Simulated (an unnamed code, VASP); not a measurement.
# Cross-check of InP between VASP and the unnamed code

One calculation is typed for both programs; each brings its own data sets. How far apart do they land? The cell is generated by rule, not measured, and may not be a known phase. Of the first pair: The structure shown is the start of the unnamed-code relaxation below; VASP solves that cell, so the two are compared at the walk's first step.

Main program and level: unnamed code; plane waves, with VASP 6.6.1 beside it; r2SCAN.

## Step 1: The structure

It takes space group R3m (No. 160, trigonal). Conventional cell: a = 4.306 Å, b = 4.306 Å, c = 10.166 Å, α = 90.00°, β = 90.00°, γ = 120.00°. Nearest to In lie 4 P at 2.54 to 2.63 Å. P has 4 In at 2.54 to 2.63 Å nearest. Farther neighbours are not listed.

## Step 2: unnamed code: relaxation, r2SCAN

The unnamed code runs on its default PAW (the set named soft_2) files.

The two programs are compared at the cell with which this relaxation starts, whose forces are those of its first step.

The input, input.yaml:

```yaml
crystal:
  lattice:
    - [4.306, 0.0, 0.0]
    - [-2.153, 3.7291053887, 0.0]
    - [0.0, 0.0, 10.1658867996]
  atoms:
    - { symbol: In, position: [0.0, 0.0, 0.0] }
    - { symbol: P, position: [0.0, 0.0, 0.25] }
    - { symbol: In, position: [0.3333333333, 0.6666666667, 0.3333333333] }
    - { symbol: P, position: [0.3333333333, 0.6666666667, 0.5833333333] }
    - { symbol: In, position: [0.6666666667, 0.3333333333, 0.6666666667] }
    - { symbol: P, position: [0.6666666667, 0.3333333333, 0.9166666667] }
kpoints:
  mp_grid: { grid: [6, 6, 4] }
scf:
  occupations: { method: fixed }
  max_iter: 120
hamiltonian:
  xc: r2scan
output: {}
relax:
  f_tol: 0.01
  max_steps: 40
  cell: { fix: [a, b, angles] }
```

Started as:

```
$ dft run input.yaml --threads 4 --pin off --max-ram 10240MiB --backend cpu --events-out ev --progress --plain --runs-dir out
```

Numbers of over 12 decimals in the logs are rounded to 6 here.

Output:

```text
Engine: dft, aarch64-unknown-linux-gnu
Pseudopotentials: kind: paw
Pseudopotential: In, paw, valence charge 13, recommended cutoff 500 eV (meta_gga), In.paw
Pseudopotential: P, paw, valence charge 5, recommended cutoff 500 eV (meta_gga), P.paw
Functional definition: r2SCAN
  parameter k0 = 0.174
  parameter k1 = 0.065
  parameter a1 = 4.9479
  exchange = r2scan_x(k0 = k0, k1 = k1, a1 = a1)
  correlation = r2scan_c
Crystal: 6 atoms, lattice volume = 163.239 Å³
Basis set: ecut = 500 eV, 4111 PW (Γ), exchange–correlation on 128×128×300 points (64 copies of the dense FFT grid, shifted against one another)
Bands: 33, of which v1, the nominal top of the filled ones, is band 27 counted from 1 (26 counted from 0)
Symmetry: 18 space group operations
Space group: R3m (ITA 160), of the structure as read, at distance tolerance 5.5e-5 Å
k-points: 24 of 144 (time reversal used)
Non-local potential: In, projectors of the file, l = 0: 2, l = 1: 2, l = 2: 2, l = 3: 2
Non-local potential: P, projectors of the file, l = 0: 2, l = 1: 2, l = 2: 2
PAW form: soft (Blöchl's): semilocal exchange-correlation on the pseudo side does not see the compensation charge
PAW frozen core: In, regenerated for the run's functional (the file was generated under x = pbe(κ = 0.804, μ = 0.219515), c = pbe(β = 0.066725))
PAW frozen core: P, regenerated for the run's functional (the file was generated under x = pbe(κ = 0.804, μ = 0.219515), c = pbe(β = 0.066725))
PAW one-centre angular grid: In, 590 points (default); XC on 289 of its mesh's 2783 points in the sphere
PAW one-centre angular grid: P, 302 points (default); XC on 160 Gauss nodes
Initial density: superposition of atomic densities (neutral atoms: chi_scale 0, normalization atom), corrected by the library's trained network
Initial wavefunctions: pseudopotential atomic-orbital guess
Functional: x = r2scan, c = r2scan; τ floored in thin density (d = 2e-4 eV/Å³)
SCF iter   1: F=—  HF=-19115.041505 eV  |F-HF|=—  |Δ(HF+E_count)|=         —  Δρ=6.46e-3  dr2=5.25e-2  dr2_τ=2.57e-2  ethr=1.77e-3  ⟨swp⟩=5.3  Hψ=3251  notcnv=0  defer=72
preconditioner: auto → Resta (q_TF=auto, 2.269 Å⁻¹)  ε∞=3.4  [insulator: Δε(μ)=0.605 eV  Ē_g=13.769 eV  n_scr=36 (ndim 8)  ℏωp=21.4 eV  f_vac=0.034  ε∞_Penn≈3.4]
SCF iter   2: F=—  HF=-19115.055825 eV  |F-HF|=—  |Δ(HF+E_count)|=   1.43e-2  Δρ=2.52e-3  dr2=7.17e-3  dr2_τ=2.80e-4  ethr=9.72e-5  ⟨swp⟩=3.1  Hψ=1748  notcnv=0  defer=91
SCF iter   3: F=—  HF=-19115.056184 eV  |F-HF|=—  |Δ(HF+E_count)|=   3.59e-4  Δρ=8.48e-4  dr2=1.11e-3  dr2_τ=2.31e-5  ethr=1.33e-5  ⟨swp⟩=2.8  Hψ=1197  notcnv=0  defer=65
automatic band count: iteration 3 solves 32 bands in place of 33: the levels show a gap, and the empty bands left out lie too high to hold charge; the band table lists the bands solved (type scf.n_extra_bands for more)
SCF iter   4: F=—  HF=-19115.056409 eV  |F-HF|=—  |Δ(HF+E_count)|=   2.25e-4  Δρ=9.90e-5  dr2=2.27e-5  dr2_τ=4.75e-7  ethr=2.05e-6  ⟨swp⟩=2.4  Hψ=1112  notcnv=0  defer=65
SCF iter   5: F=—  HF=-19115.056424 eV  |F-HF|=—  |Δ(HF+E_count)|=   1.56e-5  Δρ=2.67e-5  dr2=1.04e-6  dr2_τ=6.25e-8  ethr=4.20e-8  ⟨swp⟩=2.0  Hψ=1389  notcnv=0  defer=63
SCF iter   6: F=-19115.056424 eV  HF=-19115.056424 eV  |F-HF|=2.87e-8  |Δ(HF+E_count)|=   5.81e-8  Δρ=6.40e-6  dr2=7.97e-8  dr2_τ=4.96e-9  ethr=1.85e-10  ⟨swp⟩=5.7  Hψ=3085  notcnv=0
SCF 1 converged in 6 iterations: F = -19115.056424 eV  dr2 = 7.97e-8
  greatest PAW one-centre occupation: 0.982 electrons in one spin orbital (limit 2), on the In atom at site 4 (counted from 0), in its partial waves of l = 2
relax step   1: F+E_penalty+E_count = -19115.05642442 eV  Δ(F+E_penalty+E_count) = +0.000e0 eV  max|allowed force component| = 2.822e-1 eV/Å  Δτ_max = 0.0000 Å  P = -3.152 GPa  Ω = 163.239 Å³  fix = [a, b, alpha, beta, gamma]  reactions: a -4.613, b -4.613 GPa  (6 SCF iters, dr2 threshold 1.00e-7 eV, accepted)
[...]
relax step   2: F+E_penalty+E_count = -19115.07213164 eV  Δ(F+E_penalty+E_count) = -1.571e-2 eV  max|allowed force component| = 8.237e-2 eV/Å  Δτ_max = 0.0375 Å  P = -2.165 GPa  Ω = 159.843 Å³  energy of the carried Pulay correction = +2.933e-4 eV  fix = [a, b, alpha, beta, gamma]  reactions: a -3.638, b -3.638 GPa  (6 SCF iters, dr2 threshold 6.00e-7 eV, accepted)
[...]
relax step   3: F+E_penalty+E_count = -19115.07884212 eV  Δ(F+E_penalty+E_count) = -6.710e-3 eV  max|allowed force component| = 4.481e-3 eV/Å  Δτ_max = 0.0116 Å  P = -2.651 GPa  Ω = 161.350 Å³  energy of the carried Pulay correction = +1.625e-4 eV  fix = [a, b, alpha, beta, gamma]  reactions: a -3.996, b -3.996 GPa  (5 SCF iters, dr2 threshold 6.00e-7 eV, accepted)
[...]
relax step   4: F+E_penalty+E_count = -19115.07868842 eV  Δ(F+E_penalty+E_count) = +1.537e-4 eV  max|allowed force component| = 4.565e-3 eV/Å  Δτ_max = 0.0000 Å  P = -2.652 GPa  Ω = 161.350 Å³  fix = [a, b, alpha, beta, gamma]  reactions: a -3.996, b -3.996 GPa  stress off target by 3.62e-2 GPa on what of the cell is left free  SCF on the basis re-selected at this cell (its energy is not comparable with the rows above)  (5 SCF iters)
basis re-selected at this cell: Δ(F+E_penalty+E_count) = +1.537e-4 eV, ΔP = -0.001 GPa vs the last step (what re-selecting the basis moved, of the pressure what is left beyond the Pulay correction that the steps carried, after the strain that the cell walked since its last selection, with what the two solves' SCF thresholds leave and, on support functions, any second-order correction that the steps lacked; it is no m [...]
SCF converged after 5 iterations
Free energy (F): -19115.078688 eV
Harris-Foulkes:  -19115.078688 eV  (|F-HF|=1.09e-11)
Internal energy: -19115.078688 eV  (E = F + TS)
E sigma→0 (E₀):  -19115.078688 eV
Fermi energy:    6.159409 eV
--- Per-component energies (eV) ---
  E_band       = -221.032753
  E_kinetic    = 933.884184
  E_local      = -4317.741104  (includes V_loc(G=0)·N_el)
  E_nonlocal   = 1204.078263
  E_hartree    = 1702.636309
  E_xc         = -774.318091
  E_vxc        = -509.994940  (∫ρ·V_xc dr)
  E_paw        = -14283.996336  (= ΣΔE_a)
  E_vpaw       = -967.101961  (= ΣTr[D̂ρ^β])
  E_aug_tail   = 0.000024  (compensation charges beyond the density's cutoff)
  E_vtau       = 30.570124  (kinetic-family band-sum trace: ∫τ·v_τ [+ j·A + Jᵃ·Aᵃ] dr)
  E_ewald      = -3582.246049
  E_core_change = 2.624111  (= ΣΔE_core)
  E_smearing   = -0.000000  (= −TS)
  E_closure    = -0.000000  (closes the sum)
  Σ components = -19115.078688   (vs F -19115.078688, Δ=0.00e0)
--- Forces (eV/Å), atoms counted from 1 ---
  atom   1  In     0.00000000     0.00000000     0.00456323
  atom   2  P      0.00000000    -0.00000000    -0.00456687
  atom   3  In    -0.00000000     0.00000000     0.00456323
  atom   4  P      0.00000000    -0.00000000    -0.00456687
  atom   5  In    -0.00000000     0.00000000     0.00456323
  atom   6  P      0.00000000    -0.00000000    -0.00456687
  max |Σ_I F_I| component: 1.09e-5 eV/Å
--- Stress (GPa, compression-positive) ---
       -3.996441      -0.000000      -0.000000
        0.000000      -3.996441      -0.000000
       -0.000000      -0.000000       0.036188
  P = ⅓ Tr σ = -2.6522 GPa (-26.522 kbar)
--- Relaxed structure (3 steps of the walk, 3 accepted, 1 SCFs on fresh bases) ---
  F+E_penalty+E_count = -19115.07868842 eV   max|allowed force component| = 4.565e-3 eV/Å   (the final SCF, on the basis selected at the relaxed cell)
  cell:  # Å, volume = 161.3496 Å³
    - [4.306000, 0, 0]
    - [-2.153000, 3.729105, 0]
    - [0, 0, 10.048219]
  atoms:
    - { symbol: In, position: [-4.458659470981555e-19, 0, -0.00255161] }
    - { symbol: P, position: [4.458659470981554e-19, 0, 0.252552] }
    - { symbol: In, position: [0.333333, 0.666667, 0.330782] }
    - { symbol: P, position: [0.333333, 0.666667, 0.585885] }
    - { symbol: In, position: [0.666667, 0.333333, 0.664115] }
    - { symbol: P, position: [0.666667, 0.333333, 0.919218] }
```

Elapsed: 16 s, on 4 threads of Arm Neoverse V2, shared host; peak memory 0.73 GiB.

Reading the cycles: dr2 is the Hartree energy of the density residual (eV), the measure of convergence; HF is the Harris–Foulkes estimate of the energy, which meets the free energy F at convergence.

## Step 3: VASP: single point, r2SCAN, start cell, pair 1

The same cell, functional and mesh now go to VASP, with its own data sets.

Lines of VASP's logs that name or quote its potential files are left out.

The input, INCAR:

```
SYSTEM = InP
PREC = Accurate
ENCUT = 440
EDIFF = 1E-06
NELM = 120
ISMEAR = 0
SIGMA = 0.01
LREAL = .FALSE.
ALGO = Normal
METAGGA = R2SCAN
LASPH = .TRUE.
NBANDS = 33
LORBIT = 11
LWAVE = .FALSE.
LCHARG = .FALSE.
ISIF = 2
GGA_COMPAT = .FALSE.
EFERMI = MIDGAP
LMIXTAU = .TRUE.
KPAR = 2
```

The input, POSCAR:

```
InP
1.0
    4.3060000000      0.0000000000      0.0000000000
   -2.1530000000      3.7291050000      0.0000000000
    0.0000000000      0.0000000000     10.1658870000
In P
3 3
Direct
    0.0000000000      0.0000000000      0.0000000000
    0.3333333333      0.6666666667      0.3333333333
    0.6666666667      0.3333333333      0.6666666667
    0.0000000000      0.0000000000      0.2500000246
    0.3333333333      0.6666666667      0.5833333579
    0.6666666667      0.3333333333      0.9166666913
```

The input, KPOINTS:

```
Automatic mesh
0
Gamma
6 6 4
0 0 0
```

The projector-augmented-wave data sets are In_d and P (PBE family, release 64).

Started as:

```
$ mpirun -np 2 vasp_std
```

Output:

```text
[banner, memory and clock lines left out]
running    2 mpi-ranks, on    1 nodes
 distrk:  each k-point on    1 cores,    2 groups
 distr:  one band on    1 cores,    1 groups

 POSCAR found type information on POSCAR InP
 POSCAR found :  2 types and       6 ions
|                                                                             |
|               ----> ADVICE to this user running VASP <----                  |
|                                                                             |
|     You enforced a specific xc type in the INCAR file but a different       |
|     [... a line on the potential file left out ...]
|     I HOPE YOU KNOW WHAT YOU ARE DOING!                                     |
|                                                                             |

 LDA part: xc-table for (None), standard interpolation
 POSCAR, INCAR and KPOINTS ok, starting setup
 FFT: planning ... GRIDC
 FFT: planning ... GRID_SOFT
 FFT: planning ... GRID
 WAVECAR not read
 entering main loop
       N       E                     dE             d eps       ncg     rms          rms(c)
DAV:   1     0.396652226680E+03    0.39665E+03   -0.22929E+04  1584   0.167E+03
DAV:   2    -0.513467446192E+02   -0.44800E+03   -0.44031E+03  1609   0.425E+02
DAV:   3    -0.104854716404E+03   -0.53508E+02   -0.52501E+02  1988   0.171E+02
DAV:   4    -0.107432589122E+03   -0.25779E+01   -0.25708E+01  1927   0.386E+01
DAV:   5    -0.107579922367E+03   -0.14733E+00   -0.14731E+00  2784   0.792E+00    0.117E+01
DAV:   6    -0.101551556011E+03    0.60284E+01   -0.58300E+00  2099   0.398E+01    0.636E+00
DAV:   7    -0.958922119260E+02    0.56593E+01   -0.14841E+00  1604   0.101E+01    0.278E+00
DAV:   8    -0.976577970493E+02   -0.17656E+01   -0.14951E+00  1615   0.984E+00    0.185E+00
DAV:   9    -0.967010827826E+02    0.95671E+00   -0.29208E-01  1638   0.494E+00    0.653E-01
DAV:  10    -0.965616848999E+02    0.13940E+00   -0.20020E-01  1877   0.372E+00    0.504E-01
DAV:  11    -0.966918873121E+02   -0.13020E+00   -0.56951E-02  1698   0.217E+00    0.391E-01
DAV:  12    -0.966938601015E+02   -0.19728E-02   -0.20197E-03  2054   0.225E-01    0.446E-01
DAV:  13    -0.966918235222E+02    0.20366E-02   -0.48871E-04  1939   0.168E-01    0.497E-01
DAV:  14    -0.966785172485E+02    0.13306E-01   -0.64447E-03  1669   0.522E-01    0.479E-01
DAV:  15    -0.967144122248E+02   -0.35895E-01   -0.12985E-01  1644   0.240E+00    0.740E-01
DAV:  16    -0.967318315227E+02   -0.17419E-01   -0.18153E-02  1643   0.959E-01    0.622E-01
DAV:  17    -0.967317860736E+02    0.45449E-04   -0.27144E-04  2006   0.113E-01    0.622E-01
DAV:  18    -0.967321543375E+02   -0.36826E-03   -0.70612E-04  1690   0.198E-01    0.614E-01
DAV:  19    -0.967334767720E+02   -0.13224E-02   -0.20656E-04  2034   0.117E-01    0.752E-01
DAV:  20    -0.967339188800E+02   -0.44211E-03   -0.81924E-05  2530   0.550E-02    0.804E-01
DAV:  21    -0.967339193552E+02   -0.47515E-06   -0.33622E-06  1818   0.140E-02
   1 F= -.96733919E+02 E0= -.96733919E+02  d E =0.000000E+00
```

Hardware: 2 MPI ranks of Intel Xeon 6985P-C at 2.30GHz (Granite Rapids), shared host.

(Continued in part 2 of 2.)

[Lines on the potential files, build, host, timing and source positions are cut from VASP's logs without a mark.]

[Logs are printed without paths, hosts, clocks, repeated set-up lines and the standing remarks that a program may print on its own settings, such as how far it seeks lower states.]

[Hosts, paths, dates, database ids (printed as entryN), source tags and the programs' standing remarks are cut or masked in the printed files.]

[VASP runs that did not converge can be left out without a line of their own.]
